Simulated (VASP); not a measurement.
Level of theory: PBE GGA, VASP's PBE PAW potentials (set 64) (plane waves; VASP).

A VASP calculation is set up with these files.

**POSCAR**
```
Mg2Sn
1
    0.0000000000     3.4051000209     3.4051000209
    3.4051000209    -0.0000000000     3.4051000209
    3.4051000209     3.4051000209    -0.0000000000
Mg Sn
2 1
Direct
  0.2500000000   0.2500000000   0.2500000000
  0.7500000000   0.7500000000   0.7500000000
  0.0000000000   1.0000000000   1.0000000000
```

**INCAR**
```
SYSTEM=Mg2Sn
PREC=Accurate; ENCUT=520; LREAL=.FALSE.
LASPH=.TRUE.
EDIFF=1E-6; NELM=100; ALGO=Normal
LMAXMIX=4
ISMEAR=0; SIGMA=0.05
GGA=PE
LWAVE=.FALSE.; LCHARG=.TRUE.
```

**KPOINTS**
```
Automatic mesh
0
Gamma
5 5 5
0 0 0
```

POTCAR, in this order: Mg Sn_d (PBE.64 set). Program: vasp_std.

What VASP printed:

**OSZICAR**
```
       N       E                     dE             d eps       ncg     rms          rms(c)
DAV:   1     0.828629498476E+02    0.82863E+02   -0.83802E+03   260   0.144E+03
DAV:   2    -0.119744881937E+01   -0.84060E+02   -0.82420E+02   270   0.307E+02
DAV:   3    -0.751712424482E+01   -0.63197E+01   -0.61597E+01   320   0.809E+01
DAV:   4    -0.766909611658E+01   -0.15197E+00   -0.15194E+00   295   0.136E+01
DAV:   5    -0.767561588746E+01   -0.65198E-02   -0.65197E-02   372   0.268E+00    0.325E+00
DAV:   6    -0.742316004905E+01    0.25246E+00   -0.28949E-01   310   0.249E+00    0.183E+00
DAV:   7    -0.736097950507E+01    0.62181E-01   -0.23703E-01   320   0.322E+00    0.488E-01
DAV:   8    -0.736210991447E+01   -0.11304E-02   -0.25414E-02   305   0.193E+00    0.199E-01
DAV:   9    -0.736227029577E+01   -0.16038E-03   -0.53427E-03   325   0.663E-01    0.822E-02
DAV:  10    -0.736207221163E+01    0.19808E-03   -0.49560E-04   270   0.136E-01    0.252E-02
DAV:  11    -0.736207438608E+01   -0.21744E-05   -0.89694E-05   321   0.923E-02    0.175E-02
DAV:  12    -0.736207628364E+01   -0.18976E-05   -0.36519E-05   270   0.310E-02    0.935E-03
DAV:  13    -0.736207595596E+01    0.32768E-06   -0.19526E-06   315   0.117E-02
   1 F= -.73620760E+01 E0= -.73613704E+01  d E =-.141104E-02
```

### OUTCAR
```
------------------------ aborting loop because EDIFF is reached ----------------------------------------
  FORCE on cell =-STRESS in cart. coord.  units (eV):
  Direction    XX          YY          ZZ          XY          YZ          ZX
  --------------------------------------------------------------------------------------
  Total        0.0155314      0.0155314      0.0155314     -0.0000000      0.0000000     -0.0000000
  in kB        0.3151388      0.3151388      0.3151388     -0.0000000      0.0000000     -0.0000000
  external PRESSURE =       0.3151388 kB  Pullay stress =       0.0000000 kB
  volume of cell :       78.96
      direct lattice vectors                 reciprocal lattice vectors
     0.000000000  3.405100021  3.405100021    -0.146838565  0.146838565  0.146838565
     3.405100021  0.000000000  3.405100021     0.146838565 -0.146838565  0.146838565
     3.405100021  3.405100021  0.000000000     0.146838565  0.146838565 -0.146838565
  FREE ENERGIE OF THE ION-ELECTRON SYSTEM (eV)
  ---------------------------------------------------
  free  energy   TOTEN  =        -7.3620759560 eV

  energy  without entropy=       -7.3606649163  energy(sigma->0) =       -7.36137044
```
(Selected blocks of OUTCAR.)

The compound is Mg2Sn in the antifluorite structure. It was relaxed first. The k-mesh is coarse (spacing up to 0.32 per Å, 2π included), so the numbers may not be converged in it.
